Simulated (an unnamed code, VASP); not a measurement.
## Cross-check of ZrPtSe3S (1T-PtSe2 under 1T-ZrSSe, AC) between VASP and the unnamed code

Aim: how closely do two programs agree when they are given the same cell, functional and k mesh? Of the first pair: The structure shown is the start of the unnamed-code relaxation below; VASP solves that cell, so the two are compared at the walk's first step.

Method: plane waves, with VASP 6.6.1 beside it; PBE with D3(BJ), in the unnamed code.

## Step 1: Starting point

The cell holds 6 atoms: 3 Se, 1 Pt, 1 Zr and 1 S. Cell: a = 3.745 Å, b = 3.745 Å, c = 48.370 Å, α = 90.0°, β = 90.0°, γ = 120.0°. Vacuum lies along c.

## Step 2: unnamed code: relaxation, PBE with D3(BJ)

The unnamed code runs on its default PAW (the set named soft_2) files.

The two programs are compared at the cell with which this relaxation starts, whose forces are those of its first step.

File input.yaml:

```yaml
crystal:
  lattice:
    - [3.745, 0.0, 0.0]
    - [-1.8725, 3.2432651372, 0.0]
    - [0.0, 0.0, 48.3699755765]
  atoms:
    - { symbol: Se, position: [0.6666666667, 0.3333333333, 0.4103785409] }
    - { symbol: Pt, position: [0.0, 0.0, 0.4338199192] }
    - { symbol: Se, position: [0.3333333333, 0.6666666667, 0.4572612976] }
    - { symbol: Se, position: [0.3333333333, 0.6666666667, 0.5213506415] }
    - { symbol: Zr, position: [0.6666666667, 0.3333333333, 0.5580403587] }
    - { symbol: S, position: [0.0, 0.0, 0.5896214591] }
  periodic: [true, true, false]
kpoints:
  mp_grid: { grid: [12, 12, 1] }
hamiltonian:
  xc: pbe
  dispersion: d3bj
scf:
  occupations: { method: fermi_dirac, width: 0.05 }
  convergence: { dr2_threshold: 1.0e-09 }
relax:
  f_tol: 0.004
  max_steps: 90
  cell: {}
output:
  write_potential: true
  write_density: true
  volumetric_format: npy
```

Launch:

```console
dft run input.yaml --threads 2 --pin off --max-ram 3072MiB --backend cpu --events-out ev --progress --plain --runs-dir out
```

Numbers of over 12 decimals in the logs are rounded to 6 here.

Output:

```text
Warning: relax.cell: scf.convergence.dr2_threshold = 1e-9 eV is looser than the 1.7213284658e-10 eV advised for a relaxation that steers and ends on the stress (1e-10 eV for each atom of the cell: 6, times the square of relax.cell.stress_2d_tol = 0.05 N/m over 18.7 Å (the atoms' height at the walk's start and 5 Å past either face), 2.678e-2 GPa, over a crystal's default 0.05). What an SCF threshold leaves in a stress goes as its square root, and in the free energy as the threshold itself, and one threshold admits the most on a small cell: [figures from the program's tests cut] Set scf.convergence.dr2_threshold to 1.7213284658e-10 eV or tighter. [rest of the remark cut]
Engine: dft, x86_64-unknown-linux-gnu
Pseudopotentials: kind: paw
Pseudopotential: Se, paw, valence charge 16, recommended cutoff 420 eV (normal), Se.paw
Pseudopotential: Pt, paw, valence charge 18, recommended cutoff 420 eV (normal), Pt.paw
Pseudopotential: Zr, paw, valence charge 12, recommended cutoff 420 eV (normal), Zr.paw
Pseudopotential: S, paw, valence charge 6, recommended cutoff 420 eV (normal), S.paw
Functional definition: PBE
  parameter kappa = 0.804
  parameter beta = 0.066725
  exchange = pbe_x(kappa = kappa, mu = beta*pi^2/3)
  correlation = pbe_c(beta = beta)
Crystal: 6 atoms, lattice volume = 587.503 Å³
Basis set: ecut = 420 eV, 11573 PW (Γ), exchange–correlation on 54×54×648 points (8 copies of the dense FFT grid, shifted against one another)
Bands: 51, of which v1, the nominal top of the filled ones, is band 42 counted from 1 (41 counted from 0)
Symmetry: 6 space group operations
Space group: P3m1 (ITA 156), of the structure as read, at distance tolerance 8.4e-5 Å
k-points: 19 of 144 (time reversal used)
Non-local potential: Se, projectors of the file, l = 0: 2, l = 1: 2, l = 2: 3, l = 3: 1
Non-local potential: Pt, projectors of the file, l = 0: 3, l = 1: 2, l = 2: 2, l = 3: 1
Non-local potential: Zr, projectors of the file, l = 0: 3, l = 1: 2, l = 2: 2, l = 3: 2
Non-local potential: S, projectors of the file, l = 0: 2, l = 1: 2, l = 2: 2
PAW form: soft (Blöchl's): semilocal exchange-correlation on the pseudo side does not see the compensation charge
PAW one-centre angular grid: Se, 590 points (default); XC on 64 Gauss nodes
PAW one-centre angular grid: Pt, 590 points (default); XC on 64 Gauss nodes
PAW one-centre angular grid: Zr, 590 points (default); XC on 64 Gauss nodes
PAW one-centre angular grid: S, 110 points (default); XC on 64 Gauss nodes
Initial density: superposition of atomic densities (neutral atoms: chi_scale 0, normalization atom), corrected by the library's trained network
Initial wavefunctions: pseudopotential atomic-orbital guess
Functional: x = pbe(κ = 0.804, μ = 0.219515), c = pbe(β = 0.066725)
SCF iter   1: F=—  HF=-34022.983081 eV  |F-HF|=—  |Δ(HF+E_count)|=         —  Δρ=1.55e-3  dr2=2.66e-1  ethr=1.77e-3  ⟨swp⟩=15.1  Hψ=5593  notcnv=0  defer=11
preconditioner: auto → Resta (q_TF=auto, 1.973 Å⁻¹)  ε∞=2.2  [insulator: Δε(μ)=0.457 eV  Ē_g=8.608 eV  σ=0.050 eV  W_gap=0.98  n_scr=60 (ndim 8)  ℏωp=9.4 eV  f_vac=0.749  D(μ)=0.03/eV (n_scr^D=0)  ε∞_Penn≈2.2  vacuum switching on, ρ_ref=5.4e-3 e/Å³]
SCF iter   2: F=—  HF=-34023.124654 eV  |F-HF|=—  |Δ(HF+E_count)|=   1.42e-1  Δρ=5.48e-3  dr2=6.40e0  ethr=3.17e-4  ⟨swp⟩=4.1  Hψ=1893  notcnv=0  defer=41  recentre
preconditioner: auto → LDOS  [metal: Δε(μ)=0.051 eV  Ē_g=8.293 eV  σ=0.050 eV  W_gap=0.25  n_scr=60 (ndim 8)  ℏωp=9.4 eV  f_vac=0.749  D(μ)=3.38/eV (n_scr^D=14)  β→1.0]
SCF iter   3: F=—  HF=-34022.975986 eV  |F-HF|=—  |Δ(HF+E_count)|=   1.49e-1  Δρ=1.17e-3  dr2=1.73e-1  ethr=3.17e-4  ⟨swp⟩=3.6  Hψ=1606  notcnv=0  defer=42
SCF iter   4: F=—  HF=-34022.963140 eV  |F-HF|=—  |Δ(HF+E_count)|=   1.28e-2  Δρ=6.56e-4  dr2=4.38e-2  ethr=2.07e-4  ⟨swp⟩=2.6  Hψ=1323  notcnv=0  defer=34
SCF iter   5: F=—  HF=-34022.960009 eV  |F-HF|=—  |Δ(HF+E_count)|=   3.13e-3  Δρ=2.26e-4  dr2=2.69e-3  ethr=5.22e-5  ⟨swp⟩=2.7  Hψ=1412  notcnv=0  defer=34
SCF iter   6: F=—  HF=-34022.959868 eV  |F-HF|=—  |Δ(HF+E_count)|=   1.42e-4  Δρ=1.10e-4  dr2=3.09e-4  ethr=3.20e-6  ⟨swp⟩=2.9  Hψ=1570  notcnv=0  defer=34
SCF iter   7: F=—  HF=-34022.959909 eV  |F-HF|=—  |Δ(HF+E_count)|=   4.14e-5  Δρ=7.42e-5  dr2=5.65e-4  ethr=3.68e-7  ⟨swp⟩=3.3  Hψ=1685  notcnv=0  defer=34
[...]
SCF iter   1: F=—  HF=-34023.592420 eV  |F-HF|=—  |Δ(HF+E_count)|=         —  Δρ=1.59e-5  dr2=2.25e-7  ethr=2.34e-7  ⟨swp⟩=6.1  Hψ=9574  notcnv=0
preconditioner: auto → Resta (q_TF=auto, 1.981 Å⁻¹)  ε∞=2.3  [insulator: Δε(μ)=0.591 eV  Ē_g=8.367 eV  σ=0.050 eV  W_gap=0.99  n_scr=60 (ndim 8)  ℏωp=9.6 eV  f_vac=0.738  D(μ)=0.02/eV (n_scr^D=0)  ε∞_Penn≈2.3  vacuum switching on, ρ_ref=5.1e-3 e/Å³]
SCF iter   2: F=—  HF=-34023.592605 eV  |F-HF|=—  |Δ(HF+E_count)|=   1.86e-4  Δρ=7.93e-6  dr2=5.96e-8  ethr=2.68e-10  ⟨swp⟩=4.7  Hψ=2881  notcnv=0
SCF iter   3: F=—  HF=-34023.592605 eV  |F-HF|=—  |Δ(HF+E_count)|=   6.18e-8  Δρ=2.17e-6  dr2=7.47e-8  ethr=7.09e-11  ⟨swp⟩=3.0  Hψ=2089  notcnv=0
SCF iter   4: F=—  HF=-34023.592605 eV  |F-HF|=—  |Δ(HF+E_count)|=   4.85e-9  Δρ=1.04e-6  dr2=1.10e-8  ethr=7.09e-11  ⟨swp⟩=2.5  Hψ=1352  notcnv=0
SCF iter   5: F=—  HF=-34023.592605 eV  |F-HF|=—  |Δ(HF+E_count)|=  5.53e-10  Δρ=4.79e-7  dr2=4.09e-9  ethr=1.30e-11  ⟨swp⟩=3.0  Hψ=1479  notcnv=0
SCF iter   6: F=-34023.592605 eV  HF=-34023.592605 eV  |F-HF|=1.09e-10  |Δ(HF+E_count)|=  3.64e-11  Δρ=2.22e-7  dr2=4.62e-10  ethr=1.19e-12  ⟨swp⟩=14.4  Hψ=7473  notcnv=0
SCF 7 converged in 6 iterations: F = -34023.592605 eV  dr2 = 4.62e-10
relax step   7: F+E_penalty+E_count = -34023.59260526 eV  Δ(F+E_penalty+E_count) = +4.607e-4 eV  max|allowed force component| = 2.050e-3 eV/Å  Δτ_max = 0.0000 Å  P = +0.004 N/m  Ω = 573.849 Å³  fix = [c, alpha, beta]  reactions: c +0.000 N/m  stress off target by 4.30e-3 N/m on what of the cell is left free  SCF on the basis re-selected at this cell (its energy is not comparable with the rows above)  (6 SCF iters)
basis re-selected at this cell: Δ(F+E_penalty+E_count) = +4.607e-4 eV, ΔP = -0.000 N/m vs the last step (what re-selecting the basis moved, of the pressure what is left beyond the Pulay correction that the steps carried, after the strain that the cell walked since its last selection, with what the two solves' SCF thresholds leave and, on support functions, any second-order correction that the steps lacked; it is no measure of the basis error at this ecutwfc). The dense FFT grid was sized anew with the basis: this SCF ran on 25×25×324 points, the steps before it on 27×27×324, so part of this shift can come from that change (see relax.cell in the input reference). [rest of the remark cut]
WARN: The output density's exchange-correlation potential varies sharply where the density is thin. Do not read a vacuum level from v_tot or v_xc, or from such a field of the output density. On a cell that repeats whose density bears no net charge and no dipole along the vacuum's axis use v_es (v_loc + v_h of the components); under efield.dipole_correction with no amplitude use v_es + v_field, which holds any externa [...]
SCF converged after 6 iterations
Free energy (F): -34023.592605 eV
Harris-Foulkes:  -34023.592605 eV  (|F-HF|=1.09e-10)
Internal energy: -34023.592228 eV  (E = F + TS)
E sigma→0 (E₀):  -34023.592417 eV
Entropy (-TS):   -0.000378 eV (-0.063 meV/atom)
Fermi energy:    -5.353453 eV
--- Per-component energies (eV) ---
  E_band       = -2853.450671
  E_kinetic    = 1432.442778
  E_local      = -467917.956163  (includes V_loc(G=0)·N_el)
  E_nonlocal   = -1480.633878
  E_hartree    = 232853.600300
  E_xc         = -834.112709
  E_vxc        = -876.805100  (∫ρ·V_xc dr)
  E_paw        = -18742.238100  (= ΣΔE_a)
  E_vpaw       = 282.308399  (= ΣTr[D̂ρ^β])
  E_aug_tail   = -0.001543  (compensation charges beyond the density's cutoff)
  E_ewald      = 220667.234058
  E_disp       = -1.926970  (pairwise vdW)
  E_smearing   = -0.000378  (= −TS)
  E_closure    = -0.000000  (closes the sum)
  Σ components = -34023.592605   (vs F -34023.592605, Δ=0.00e0)
--- Forces (eV/Å), atoms counted from 1 ---
  atom   1  Se     0.00000000     0.00000000     0.00204958
  atom   2  Pt     0.00000000    -0.00000000     0.00034048
  atom   3  Se     0.00000000    -0.00000000     0.00060170
  atom   4  Se     0.00000000     0.00000000    -0.00084444
  atom   5  Zr     0.00000000    -0.00000000    -0.00034479
  atom   6  S      0.00000000    -0.00000000    -0.00180504
  max |Σ_I F_I| component: 2.51e-6 eV/Å
--- 2D stress c σ (N/m, compression-positive) ---
        0.004297       0.000000       0.000000
        0.000000       0.004297      -0.000000
        0.000000      -0.000000       0.000000
  P = ½ c Tr σ = 0.0043 N/m
--- Band table (eV; the first three rows and the last of 19) ---
  k-point 0: bands = [... 38 lower, -5.7924, -5.7924, -5.7092, -5.7092, -4.4789, -4.4789, -3.6972, -2.7739, ... 5 higher]
  k-point 1: bands = [... 38 lower, -6.0103, -6.0020, -5.7330, -5.7323, -4.4035, -4.2057, -3.5535, -3.2734, ... 5 higher]
  k-point 2: bands = [... 38 lower, -6.3880, -5.9805, -5.8046, -5.6934, -4.4991, -4.1038, -3.7270, -3.2459, ... 5 higher]
  k-point 18: bands = [... 38 lower, -7.8644, -7.7429, -6.7222, -6.6448, -3.9895, -3.9692, -3.7041, -3.1754, ... 5 higher]
  the weakly bound empty levels are not read free of the cell's end (no_gap_told)
--- Relaxed structure (6 steps of the walk, 6 accepted, 1 SCFs on fresh bases) ---
  F+E_penalty+E_count = -34023.59260526 eV   max|allowed force component| = 2.050e-3 eV/Å   (the final SCF, on the basis selected at the relaxed cell)
  cell:  # Å, volume = 573.8490 Å³
    - [3.701226, -1.6199793102642552e-18, 0]
    - [-1.850613, 3.205355, 0]
    - [0, 0, 48.3699755765]
  atoms:
    - { symbol: Se, position: [0.666667, 0.333333, 0.401427] }
    - { symbol: Pt, position: [-2.3550413538349915e-18, 0, 0.428893] }
    - { symbol: Se, position: [0.333333, 0.666667, 0.456261] }
    - { symbol: Se, position: [0.333333, 0.666667, 0.528981] }
    - { symbol: Zr, position: [0.666667, 0.333333, 0.562946] }
    - { symbol: S, position: [1.1193154952580903e-18, 0, 0.591963] }
```

The job ended after 8.8 min (2 threads of Intel Xeon at 2.50GHz (Skylake/Cascade Lake), shared host; peak memory 1.1 GiB).

## Step 3: VASP: single point, PBE with D3(BJ), start cell, pair 1

The same cell, functional, mesh and smearing now go to VASP, with its own data sets.

Lines of VASP's logs that name or quote its potential files are left out.

File INCAR:

```
SYSTEM = ZrPtSe3S
PREC = Accurate
ENCUT = 400
EDIFF = 1E-06
NELM = 120
ISMEAR = -1
SIGMA = 0.05
LREAL = .FALSE.
ALGO = Normal
GGA = PE
IVDW = 12
NBANDS = 29
LASPH = .TRUE.
LORBIT = 11
LWAVE = .FALSE.
LCHARG = .FALSE.
ISIF = 2
LDIPOL = .TRUE.
IDIPOL = 3
DIPOL = 0.5 0.5 0.495
LVHAR = .TRUE.
GGA_COMPAT = .FALSE.
EFERMI = MIDGAP
NELMDL = -8
KPAR = 2
```

File POSCAR:

```
ZrPtSe3S
1.0
    3.7450000000      0.0000000000      0.0000000000
   -1.8725000000      3.2432650000      0.0000000000
    0.0000000000      0.0000000000     48.3699760000
Se Pt Zr S
3 1 1 1
Direct
    0.6666666153      0.3333332306      0.4103785373
    0.3333333847      0.6666667694      0.4572612978
    0.3333333847      0.6666667694      0.5213506411
    0.0000000000      0.0000000000      0.4338199175
    0.6666666153      0.3333332306      0.5580403637
    0.0000000000      0.0000000000      0.5896214627
```

File KPOINTS:

```
Automatic mesh
0
Gamma
12 12 1
0 0 0
```

The projector-augmented-wave data sets are Se, Pt, Zr_sv and S (PBE family, release 64).

Launch:

```console
mpirun -np 2 vasp_std
```

Output:

```text
[banner, memory and clock lines left out]
running    2 mpi-ranks, on    1 nodes
 distrk:  each k-point on    1 cores,    2 groups
 distr:  one band on    1 cores,    1 groups

 POSCAR found type information on POSCAR SePtZrS
 POSCAR found :  4 types and       6 ions
 LDA part: xc-table for (Slater+PW92), standard interpolation
 POSCAR, INCAR and KPOINTS ok, starting setup
 FFT: planning ... GRIDC
 FFT: planning ... GRID_SOFT
 FFT: planning ... GRID
 WAVECAR not read
 entering main loop
       N       E                     dE             d eps       ncg     rms          rms(c)
DAV:   1     0.337637607833E+03    0.33764E+03   -0.15326E+04  1350   0.950E+02
DAV:   2     0.104938366814E+02   -0.32714E+03   -0.31631E+03  1620   0.220E+02
DAV:   3    -0.350277871937E+02   -0.45522E+02   -0.44890E+02  1586   0.824E+01
DAV:   4    -0.369858352179E+02   -0.19580E+01   -0.19404E+01  1767   0.159E+01
DAV:   5    -0.370416433443E+02   -0.55808E-01   -0.55714E-01  1588   0.215E+00
DAV:   6    -0.370427944588E+02   -0.11511E-02   -0.11508E-02  1608   0.355E-01
DAV:   7    -0.370428428737E+02   -0.48415E-04   -0.48408E-04  1732   0.604E-02
DAV:   8    -0.370428450460E+02   -0.21723E-05   -0.21724E-05  1477   0.123E-02    0.192E+01
DAV:   9    -0.343728624842E+02    0.26700E+01   -0.11872E+01  1208   0.222E+01    0.103E+01
DAV:  10    -0.343431241226E+02    0.29738E-01   -0.46387E+00  1434   0.120E+01    0.489E+00
DAV:  11    -0.341617188534E+02    0.18141E+00   -0.19788E+00  1459   0.890E+00    0.164E+00
DAV:  12    -0.341066821231E+02    0.55037E-01   -0.87014E-01  1537   0.553E+00    0.720E-01
DAV:  13    -0.340871138122E+02    0.19568E-01   -0.15870E-01  1391   0.237E+00    0.459E-01
DAV:  14    -0.340883621619E+02   -0.12483E-02   -0.25816E-02  1340   0.848E-01    0.264E-01
[...]
DAV:  23    -0.340875355398E+02   -0.14806E-04   -0.85790E-07   818   0.373E-03    0.282E-03
DAV:  24    -0.340875668773E+02   -0.31338E-04   -0.23418E-06   960   0.407E-03    0.149E-03
DAV:  25    -0.340875750648E+02   -0.81875E-05   -0.34672E-07   816   0.188E-03    0.189E-03
DAV:  26    -0.340875782428E+02   -0.31779E-05   -0.81910E-08   741   0.114E-03    0.973E-04
DAV:  27    -0.340875845703E+02   -0.63275E-05   -0.14917E-07   746   0.144E-03    0.620E-04
DAV:  28    -0.340875865929E+02   -0.20226E-05   -0.57325E-08   686   0.744E-04    0.715E-04
DAV:  29    -0.340875879884E+02   -0.13955E-05   -0.25184E-08   681   0.546E-04    0.273E-04
DAV:  30    -0.340875886170E+02   -0.62862E-06   -0.18443E-08   696   0.429E-04
   1 F= -.36058302E+02 E0= -.36055701E+02  d E =-.520227E-02
```

[end of part 1 of 2]

[Lines on the potential files, build, host, timing and source positions are cut from VASP's logs without a mark.]

[Logs are printed without paths, hosts, clocks, repeated set-up lines and the standing remarks that a program may print on its own settings, such as how far it seeks lower states.]

[Hosts, paths, dates, database ids (printed as entryN), source tags and the programs' standing remarks are cut or masked in the printed files.]

[VASP runs that did not converge can be left out without a line of their own.]
